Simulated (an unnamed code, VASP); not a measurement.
# Cross-check of Ag2Os (Ag-Os-Ag stack, (111) layers) between VASP and the unnamed code

Wanted: the spread between two codes on one cell, functional and k mesh. Of the first pair: The structure shown is the start of the unnamed-code relaxation below; VASP solves that cell, so the two are compared at the walk's first step.

Program: the unnamed code. Level of theory: plane waves, with VASP 6.6.1 beside it; PBE. Results are calculated unless marked as measured.

### Step 1. The structure

The cell holds 3 atoms: 2 Ag and 1 Os. Cell: a = 2.709 Å, b = 2.709 Å, c = 32.649 Å, α = 90.0°, β = 90.0°, γ = 120.0°. It derives from Ag2Os. Vacuum lies along c. The height across the vacuum is the one that the program set for its solve, not the one typed.

### Step 2. The unnamed code: relaxation, PBE

The unnamed code runs on its PAW soft_1 files.

The two programs are compared at the cell with which this relaxation starts, whose forces are those of its first step.

The input, input.yaml:

```yaml
crystal:
  lattice:
    - [2.70946, 0.0, 0.0]
    - [-1.35473, 2.34646, 0.0]
    - [0.0, 0.0, 15.42453]
  atoms:
    - { symbol: Ag, position: [0.0, 0.0, 0.3565748] }
    - { symbol: Os, position: [0.33333333, 0.66666667, 0.5] }
    - { symbol: Ag, position: [0.66666667, 0.33333333, 0.6434252] }
  periodic: [true, true, false]
kpoints:
  mp_grid: { grid: [9, 9, 1] }
hamiltonian:
  xc: pbe
  pseudopotentials: { kind: paw, paw: { folder: soft_1 } }
scf:
  occupations: { method: gaussian, width: 0.1 }
output:
  forces: true
  stress: true
  eigenvalues: true
relax:
  adjacent_minimum: "off"
  f_tol: 0.05
  max_steps: 80
  cell: { stress_2d_tol: 0.02 }
```

Command:

```bash
dft run input.yaml --threads 4 --pin off --max-ram 12288MiB --backend cpu --events-out ev --progress --plain --runs-dir out
```

Numbers of over 12 decimals in the logs are rounded to 6 here.

Log:

```text
Warning: crystal.periodic: the lattice vector that does not repeat stood 0.000° off the slab's normal, 15.425 Å along it as the deck builds it. The run solves the slab on a vector along the normal, 32.649 Å long, with every atom where it was (on the deck's vector they left 11.00 Å outside them, and the widest stretch free of ions among them is 2.21 Å). A fractional position that the run reports is one of the run's ce [...]
The last accepted step is kept in <dir> (removed where the run ends without a failure and the disk answers)
crystal.periodic: the lattice vector that does not repeat stood 0.000° off the slab's normal, 15.425 Å along it as the deck builds it. The run solves the slab on a vector along the normal, 32.649 Å long, with every atom where it was (on the deck's vector they left 11.00 Å outside them, and the widest stretch free of ions among them is 2.21 Å). A fractional position that the run reports is one of the run's cell, which [...]
Engine: dft, aarch64-unknown-linux-gnu
Pseudopotentials: kind: paw
Pseudopotential: Ag, paw, valence charge 19, recommended cutoff 420 eV (normal), soft_1/Ag.paw
Pseudopotential: Os, paw, valence charge 16, recommended cutoff 420 eV (normal), soft_1/Os.paw
Functional definition: PBE
  parameter kappa = 0.804
  parameter beta = 0.066725
  exchange = pbe_x(kappa = kappa, mu = beta*pi^2/3)
  correlation = pbe_c(beta = beta)
Crystal: 3 atoms, lattice volume = 207.571 Å³
Basis set: ecut = 420 eV, 4099 PW (Γ), exchange–correlation on 40×40×450 points (8 copies of the dense FFT grid, shifted against one another)
Bands: 33, of which v1, the nominal top of the filled ones, is band 27 counted from 1 (26 counted from 0)
Symmetry: 12 space group operations
Space group: P-3m1 (ITA 164), of the structure as read, at distance tolerance 5.9e-5 Å
k-points: 12 of 81
Non-local potential: Ag, projectors of the file, l = 0: 3, l = 1: 2, l = 2: 2, l = 3: 1
Non-local potential: Os, projectors of the file, l = 0: 3, l = 1: 2, l = 2: 2, l = 3: 1
PAW form: soft (Blöchl's): semilocal exchange-correlation on the pseudo side does not see the compensation charge
PAW one-centre angular grid: Ag, 590 points (default); XC on 64 Gauss nodes
PAW one-centre angular grid: Os, 590 points (default); XC on 64 Gauss nodes
Initial density: superposition of atomic densities (neutral atoms: chi_scale 0, normalization atom)
Initial wavefunctions: pseudopotential atomic-orbital guess
Functional: x = pbe(κ = 0.804, μ = 0.219515), c = pbe(β = 0.066725)
SCF iter   1: F=—  HF=-26566.516998 eV  |F-HF|=—  |Δ(HF+E_count)|=         —  Δρ=5.25e-2  dr2=2.15e1  ethr=3.10e-3  ⟨swp⟩=16.4  Hψ=3271  notcnv=0
preconditioner: auto → LDOS  [metal: Δε(μ)=0.067 eV  Ē_g=8.211 eV  σ=0.100 eV  W_gap=0.35  n_scr=22 (ndim 8)  ℏωp=14.1 eV  f_vac=0.744  D(μ)=4.28/eV (n_scr^D=20)  β→1.0]
[...]
SCF iter   6: F=—  HF=-26564.844934 eV  |F-HF|=—  |Δ(HF+E_count)|=   1.92e-7  Δρ=1.20e-7  dr2=5.89e-11  ethr=3.74e-12  ⟨swp⟩=3.9  Hψ=765  notcnv=0
SCF iter   7: F=-26564.844934 eV  HF=-26564.844934 eV  |F-HF|=2.35e-9  |Δ(HF+E_count)|=   6.57e-9  Δρ=4.27e-8  dr2=2.00e-12  ethr=1.00e-12  ⟨swp⟩=15.2  Hψ=3337  notcnv=0
SCF 6 converged in 7 iterations: F = -26564.844934 eV  dr2 = 2.00e-12
relax step   6: F+E_penalty+E_count = -26564.84493392 eV  Δ(F+E_penalty+E_count) = -8.573e-4 eV  max|allowed force component| = 1.413e-4 eV/Å  Δτ_max = 0.0000 Å  P = -0.031 N/m  Ω = 212.905 Å³  fix = [c, alpha, beta]  reactions: c -0.000 N/m  stress off target by 3.10e-2 N/m on what of the cell is left free  SCF on the basis re-selected at this cell (its energy is not comparable with the rows above)  (7 SCF iters)
[...]
relax step   7: F+E_penalty+E_count = -26564.84494121 eV  Δ(F+E_penalty+E_count) = -7.291e-6 eV  max|allowed force component| = 1.119e-4 eV/Å  Δτ_max = 0.0002 Å  P = -0.002 N/m  Ω = 212.866 Å³  energy of the carried Pulay correction = +6.115e-6 eV  fix = [c, alpha, beta]  reactions: c -0.000 N/m  (4 SCF iters, dr2 threshold 1.16e-9 eV, accepted)
[...]
relax step   8: F+E_penalty+E_count = -26564.84493917 eV  Δ(F+E_penalty+E_count) = +2.042e-6 eV  max|allowed force component| = 1.136e-4 eV/Å  Δτ_max = 0.0000 Å  P = -0.002 N/m  Ω = 212.866 Å³  fix = [c, alpha, beta]  reactions: c -0.000 N/m  stress off target by 1.59e-3 N/m on what of the cell is left free  SCF on the basis re-selected at this cell (its energy is not comparable with the rows above)  (10 SCF iters)
basis re-selected at this cell: Δ(F+E_penalty+E_count) = +2.042e-6 eV, ΔP = +0.000 N/m vs the last step (what re-selecting the basis moved, of the pressure what is left beyond the Pulay correction that the steps carried, after the strain that the cell walked since its last selection, with what the two solves' SCF thresholds leave and, on support functions, any second-order correction that the steps lacked; it is no m [...]
SCF converged after 10 iterations
Free energy (F): -26564.844939 eV
Harris-Foulkes:  -26564.844939 eV  (|F-HF|=0.00e0)
Internal energy: -26564.832510 eV  (E = F + TS)
E sigma→0 (E₀):  -26564.838725 eV
Entropy (-TS):   -0.012429 eV (-4.143 meV/atom)
Fermi energy:    -4.990486 eV
--- Per-component energies (eV) ---
  E_band       = -1850.070845
  E_kinetic    = 1424.771711
  E_local      = -238050.109903  (includes V_loc(G=0)·N_el)
  E_nonlocal   = 261.037115
  E_hartree    = 118205.337121
  E_xc         = -549.713092
  E_vxc        = -645.784118  (∫ρ·V_xc dr)
  E_paw        = -16958.306141  (= ΣΔE_a)
  E_vpaw       = -1250.661108  (= ΣTr[D̂ρ^β])
  E_aug_tail   = 0.001222  (compensation charges beyond the density's cutoff)
  E_ewald      = 109102.149457
  E_smearing   = -0.012429  (= −TS)
  E_closure    = -0.000000  (closes the sum)
  Σ components = -26564.844939   (vs F -26564.844939, Δ=0.00e0)
--- Forces (eV/Å), atoms counted from 1 ---
  atom   1  Ag     0.00000000     0.00000000     0.00011356
  atom   2  Os     0.00000000     0.00000000     0.00000000
  atom   3  Ag     0.00000000    -0.00000000    -0.00011356
  max |Σ_I F_I| component: 0.00e0 eV/Å
--- 2D stress c σ (N/m, compression-positive) ---
       -0.001594      -0.000000       0.000000
        0.000000      -0.001594      -0.000000
        0.000000      -0.000000      -0.000000
  P = ½ c Tr σ = -0.0016 N/m
--- Band table (eV; the first three rows and the last of 12) ---
  k-point 0: bands = [... 23 lower, -8.0332, -8.0332, -6.5433, -6.5433, -6.0143, -4.7668, -3.8465, -3.8465, ... 2 higher]
  k-point 1: bands = [... 23 lower, -8.1763, -8.0892, -6.8549, -6.1559, -5.4876, -5.1104, -3.9461, -3.0565, ... 2 higher]
  k-point 2: bands = [... 23 lower, -8.2665, -8.2120, -7.0440, -5.5092, -5.0325, -4.3754, -4.1898, -1.5458, ... 2 higher]
  k-point 11: bands = [... 23 lower, -6.8412, -6.5543, -6.5543, -4.8583, 0.6122, 0.7712, 1.0191, 1.0191, ... 2 higher]
--- Relaxed structure (6 steps of the walk, 6 accepted, 2 SCFs on fresh bases) ---
  F+E_penalty+E_count = -26564.84493917 eV   max|allowed force component| = 1.136e-4 eV/Å   (the final SCF, on the basis selected at the relaxed cell)
  cell:  # Å, volume = 212.8659 Å³
    - [2.743799, 0, 0]
    - [-1.371900, 2.376200, 0]
    - [0, 0, 32.649065200624]
  atoms:
    - { symbol: Ag, position: [-1.1239938955397255e-17, 0, 0.161182] }
    - { symbol: Os, position: [0.333333, 0.666667, 0.236217] }
    - { symbol: Ag, position: [0.666667, 0.333333, 0.311252] }
```

Wall time 14 s (4 threads of Arm Neoverse V1, shared host); peak memory 0.57 GiB.

In the SCF lines HF is the Harris–Foulkes energy and dr2 the Hartree energy of the density residual, in eV; the loop may stop once dr2 is under the threshold and the program's other checks hold. Hψ counts applications of the Hamiltonian.

### Step 3. VASP: single point, PBE, start cell, pair 1

The same cell, functional, mesh and smearing now go to VASP, with its own data sets.

Lines of VASP's logs that name or quote its potential files are left out.

The input, INCAR:

```
SYSTEM = Ag2Os
PREC = Accurate
ENCUT = 520
EDIFF = 1E-06
NELM = 120
ISMEAR = 0
SIGMA = 0.1
LREAL = .FALSE.
ALGO = Normal
GGA = PE
NBANDS = 21
LASPH = .TRUE.
LORBIT = 11
LWAVE = .FALSE.
LCHARG = .FALSE.
ISIF = 2
LDIPOL = .TRUE.
IDIPOL = 3
DIPOL = 0.5 0.5 0.236
LVHAR = .TRUE.
GGA_COMPAT = .FALSE.
NELMDL = -8
KPAR = 2
```

The input, POSCAR:

```
Ag2Os
1.0
    2.7094590000      0.0000000000      0.0000000000
   -1.3547300000      2.3464610000      0.0000000000
    0.0000000000      0.0000000000     32.6490650000
Ag Os
2 1
Direct
    0.0000000520      0.9999998579      0.1684580860
    0.6666667186      0.3333331913      0.3039759638
    0.3333333853      0.6666665246      0.2362170249
```

The input, KPOINTS:

```
Automatic mesh
0
Gamma
9 9 1
0 0 0
```

PAW data sets: Ag and Os (PBE family, release 64).

Command:

```bash
mpirun -np 2 vasp_std
```

Log:

```text
[banner, memory and clock lines left out]
running    2 mpi-ranks, on    1 nodes
 distrk:  each k-point on    1 cores,    2 groups
 distr:  one band on    1 cores,    1 groups

 POSCAR found type information on POSCAR AgOs
 POSCAR found :  2 types and       3 ions
 LDA part: xc-table for (Slater+PW92), standard interpolation
 POSCAR, INCAR and KPOINTS ok, starting setup
 FFT: planning ... GRIDC
 FFT: planning ... GRID_SOFT
 FFT: planning ... GRID
 WAVECAR not read
 entering main loop
       N       E                     dE             d eps       ncg     rms          rms(c)
DAV:   1     0.199400472214E+03    0.19940E+03   -0.12069E+04   504   0.113E+03
DAV:   2    -0.502487043688E+01   -0.20443E+03   -0.19443E+03   699   0.265E+02
DAV:   3    -0.150269646306E+02   -0.10002E+02   -0.94519E+01   604   0.597E+01
DAV:   4    -0.152695010628E+02   -0.24254E+00   -0.23445E+00   578   0.942E+00
DAV:   5    -0.152774263760E+02   -0.79253E-02   -0.78208E-02   645   0.133E+00
DAV:   6    -0.152775811023E+02   -0.15473E-03   -0.15453E-03   665   0.173E-01
DAV:   7    -0.152775855580E+02   -0.44557E-05   -0.44558E-05   671   0.249E-02
DAV:   8    -0.152775857053E+02   -0.14728E-06   -0.14706E-06   484   0.458E-03    0.185E+01
DAV:   9    -0.142193383360E+02    0.10582E+01   -0.35707E+00   602   0.224E+01    0.118E+01
DAV:  10    -0.143679251630E+02   -0.14859E+00   -0.30489E+00   679   0.178E+01    0.331E+00
DAV:  11    -0.141363492522E+02    0.23158E+00   -0.36087E+00   652   0.206E+01    0.243E+00
DAV:  12    -0.140150210179E+02    0.12133E+00   -0.39151E-01   565   0.633E+00    0.964E-01
DAV:  13    -0.140111533696E+02    0.38676E-02   -0.41001E-02   578   0.144E+00    0.635E-01
DAV:  14    -0.140105347575E+02    0.61861E-03   -0.55097E-03   706   0.661E-01    0.120E-01
[...]
DAV:  19    -0.140104232821E+02   -0.27391E-04   -0.27222E-06   467   0.970E-03    0.676E-03
DAV:  20    -0.140104609549E+02   -0.37673E-04   -0.33658E-06   452   0.625E-03    0.518E-03
DAV:  21    -0.140104731401E+02   -0.12185E-04   -0.35828E-07   411   0.294E-03    0.175E-03
DAV:  22    -0.140104851079E+02   -0.11968E-04   -0.71773E-07   372   0.316E-03    0.215E-03
DAV:  23    -0.140104869998E+02   -0.18919E-05   -0.54938E-08   387   0.183E-03    0.761E-04
DAV:  24    -0.140104886899E+02   -0.16901E-05   -0.37679E-08   337   0.713E-04    0.376E-04
DAV:  25    -0.140104900615E+02   -0.13717E-05   -0.42052E-08   347   0.765E-04    0.189E-04
DAV:  26    -0.140104903165E+02   -0.25494E-06   -0.75026E-09   357   0.370E-04
   1 F= -.14010490E+02 E0= -.14003420E+02  d E =-.141404E-01
```

Hardware: 2 MPI ranks of Intel Xeon Platinum 8488C (Sapphire Rapids), shared host.

From OUTCAR (step 3):

```text
ion  position               nearest neighbor table
   1  0.000  1.000  0.168-   3 2.71   3 2.71   3 2.71
   2  0.667  0.333  0.304-   3 2.71   3 2.71   3 2.71
   3  0.333  0.667  0.236-   1 2.71   2 2.71   2 2.71   1 2.71   1 2.71   2 2.71

  LATTYP: Found a hexagonal cell.
 ALAT       =     2.7094590000
 C/A-ratio  =    12.0500310210

 Subroutine GETGRP returns: Found 12 space group operations
 (whereof  6 operations were pure point group operations)

The static configuration has the point symmetry C_3v.
 The point group associated with its full space group is D_3d.

 Found     12 irreducible k-points:

   k-points           NKPTS =     12   k-points in BZ     NKDIM =     12   number of bands    NBANDS=     21

   dimension x,y,z NGX =    20 NGY =   20 NGZ =  250
   dimension x,y,z NGXF=    40 NGYF=   40 NGZF=  500

   ENCUT  =  520.0 eV  38.22 Ry    6.18 a.u.   5.04  5.04 60.71*2*pi/ulx,y,z

   NELECT =      30.0000    total number of electrons

 k-points in reciprocal lattice and weights: Automatic mesh
   0.00000000  0.00000000  0.00000000       0.012
   0.11111111  0.00000000  0.00000000       0.074
   0.22222222  0.00000000  0.00000000       0.074
   0.33333333 -0.00000000  0.00000000       0.074
   0.44444444  0.00000000  0.00000000       0.074
   0.11111111  0.11111111  0.00000000       0.074
   0.22222222  0.11111111  0.00000000       0.148
   0.33333333  0.11111111  0.00000000       0.148
   0.44444444  0.11111111  0.00000000       0.074
   0.22222222  0.22222222  0.00000000       0.074
   0.33333333  0.22222222  0.00000000       0.148
   0.33333333  0.33333333  0.00000000       0.025

 dipolmoment           0.000000      0.000000     -0.000001 electrons x Angstroem

 average (electrostatic) potential at core
       1 -81.1343       2 -81.1343       3 -53.9333

 E-fermi :  -1.9137

 k-point     1 :       0.0000    0.0000    0.0000
  band No.  band energies     occupation
    ...
     12      -5.3311      2.00000
     13      -5.3311      2.00000
     14      -3.5503      2.00000
     15      -3.5503      2.00000
     16      -2.9027      2.00000
     17      -1.5275      0.00000
     18      -0.8240      0.00000
     19      -0.8240      0.00000
     20       2.7892      0.00000
     21       2.9481      0.00000

 k-point     2 :       0.1111    0.0000    0.0000
  band No.  band energies     occupation
    ...
     13      -5.4025      2.00000
     14      -3.8781      2.00000
     15      -3.1716      2.00000
     16      -2.3263      2.00000
     17      -2.0487      1.94365
     18      -0.9070      0.00000
     19       0.2994      0.00000
     20       3.1094      0.00000
     21       3.3199      0.00000

 k-point     3 :       0.2222    0.0000    0.0000
  band No.  band energies     occupation
    ...
     12      -5.5408      2.00000
     13      -5.2809      2.00000
     14      -4.0346      2.00000
     15      -2.3984      2.00000
     16      -2.0340      1.91114
     17      -1.1155      0.00000
     18      -0.9550      0.00000
     19       1.9661      0.00000
     20       4.0486      0.00000
     21       4.4120      0.00000

  Total        4.9759642      4.9759671      7.3448434     -0.0000011      0.0000000     -0.0000000
  in kB       38.4079526     38.4079747     56.6926099     -0.0000082      0.0000000     -0.0000000
  external PRESSURE =      44.5028458 kB  Pullay stress =       0.0000000 kB

  energy-cutoff  :      520.00
  volume of cell :      207.57
      direct lattice vectors                 reciprocal lattice vectors
     2.709459000  0.000000000  0.000000000     0.369077369  0.213086936  0.000000000
    -1.354730000  2.346461000  0.000000000     0.000000000  0.426173714  0.000000000
     0.000000000  0.000000000 32.649065000     0.000000000  0.000000000  0.030628748

 POSITION                                       TOTAL-FORCE (eV/Angst)
 -----------------------------------------------------------------------------------
     -1.35473      2.34646      5.50000        -0.000000      0.000000     -1.667803
      1.35473      0.78215      9.92453        -0.000000     -0.000000      1.667803
     -0.00000      1.56431      7.71227         0.000000      0.000000      0.000000
 -----------------------------------------------------------------------------------
    total drift:                               -0.000172      0.000172     -0.000084

  FREE ENERGIE OF THE ION-ELECTRON SYSTEM (eV)
  ---------------------------------------------------
  free  energy   TOTEN  =       -14.0104903165 eV

  energy  without entropy=      -13.9963499602  energy(sigma->0) =      -14.00342014

 vacuum level on the upper side and lower side of the slab         3.156         3.156

 total charge
# of ion       s       p       d       tot
------------------------------------------
    1        0.488   0.393   9.167  10.048
    2        0.488   0.393   9.167  10.048
    3        0.646   0.615   6.035   7.297
--------------------------------------------------
tot          1.622   1.401  24.370  27.392

[... 3 further parts left out ...]
```

The run ends at a pressure of 4.45 GPa, with forces up to 1.7 eV/Å.

### Step 4. Comparison

Known differences besides the potentials themselves: the unnamed code cuts the interaction across the vacuum, VASP repeats the sheet with a dipole correction (LDIPOL); the data sets hold 54 valence electrons in the unnamed code (on its PAW soft_1 files) and 30 in VASP; the cutoff is 420 eV in the unnamed code and 520 eV in VASP. Total energies have different zeros and are not compared.

Forces (eV/Å; atoms numbered as in POSCAR):

| atom | unnamed code x, y, z | VASP x, y, z |
| --- | --- | --- |
| Ag1 | 0.000, 0.000, -1.673 | 0.000, 0.000, -1.668 |
| Ag2 | 0.000, 0.000, 1.673 | 0.000, 0.000, 1.668 |
| Os3 | 0.000, 0.000, 0.000 | 0.000, 0.000, 0.000 |

The forces differ by 2.7 meV/Å r.m.s., which is 0.3 % of the r.m.s. force of 0.786 eV/Å (both taken over all components). Where the cell holds vacuum, a pressure given here is an average over it and none of the material.

### Step 5. The unnamed code: relaxation, PBE

This run makes the geometry at which the two programs are then compared.

The structure compared here is the end of the unnamed-code relaxation.

This is the run of step 2 again, met here at its other cell.

### Step 6. VASP: single point, PBE, relaxed cell, pair 2

The same cell, functional, mesh and smearing now go to VASP, with its own data sets.

INCAR is that of step 3.

The input, POSCAR:

```
Ag2Os
1.0
    2.7437994899      0.0000000000      0.0000000000
   -1.3718997450      2.3762000612      0.0000000000
    0.0000000000      0.0000000000     32.6490652006
Ag Os
2 1
Direct
    1.0000000000      0.0000000000      0.1611820164
    0.6666666666      0.3333333334      0.3112520305
    0.3333333333      0.6666666667      0.2362170234
```

KPOINTS is that of step 3.

Command:

```bash
mpirun -np 2 vasp_std
```

Log:

```text
[... set-up lines as in an earlier step ...]
 entering main loop
       N       E                     dE             d eps       ncg     rms          rms(c)
DAV:   1     0.187636406107E+03    0.18764E+03   -0.11830E+04   512   0.112E+03
DAV:   2    -0.555629540857E+01   -0.19319E+03   -0.18343E+03   688   0.261E+02
DAV:   3    -0.153204822907E+02   -0.97642E+01   -0.93352E+01   604   0.587E+01
DAV:   4    -0.155390439861E+02   -0.21856E+00   -0.21416E+00   567   0.954E+00
[...]
DAV:  23    -0.144067537410E+02   -0.14167E-05   -0.25489E-08   342   0.688E-04    0.155E-04
DAV:  24    -0.144067550488E+02   -0.13078E-05   -0.35539E-08   337   0.403E-04    0.788E-05
DAV:  25    -0.144067552099E+02   -0.16106E-06   -0.52023E-09   332   0.210E-04
   1 F= -.14406755E+02 E0= -.14400537E+02  d E =-.124366E-01
```

From OUTCAR (step 6):

```text
  Total       -0.1042871     -0.1042871     -0.0531880      0.0000000      0.0000000      0.0000000
  in kB       -0.7849378     -0.7849378     -0.4003299      0.0000000      0.0000000      0.0000000
  external PRESSURE =      -0.6567351 kB  Pullay stress =       0.0000000 kB

 POSITION                                       TOTAL-FORCE (eV/Angst)
 -----------------------------------------------------------------------------------
      0.00000      0.00000      5.26244        -0.000000     -0.000000      0.004131
      1.37190      0.79207     10.16209         0.000000      0.000000     -0.004131
     -0.00000      1.58413      7.71226        -0.000000      0.000000     -0.000000
 -----------------------------------------------------------------------------------
    total drift:                                0.000000     -0.000000      0.000001

  FREE ENERGIE OF THE ION-ELECTRON SYSTEM (eV)
  ---------------------------------------------------
  free  energy   TOTEN  =       -14.4067552099 eV

  energy  without entropy=      -14.3943186100  energy(sigma->0) =      -14.40053691

[... 1 part as in an earlier step ...]

[... 2 further parts left out ...]
[key lines of the parts left out:]
E-fermi :  -1.9509
```

The run ends at a pressure of -0.07 GPa, with forces up to 0.0041 eV/Å.

(Continued in part 2 of 2.)

[Lines on the potential files, build, host, timing and source positions are cut from VASP's logs without a mark.]

[Logs are printed without paths, hosts, clocks, repeated set-up lines and the standing remarks that a program may print on its own settings, such as how far it seeks lower states.]

[Hosts, paths, dates, database ids (printed as entryN), source tags and the programs' standing remarks are cut or masked in the printed files.]

[VASP runs that did not converge can be left out without a line of their own.]
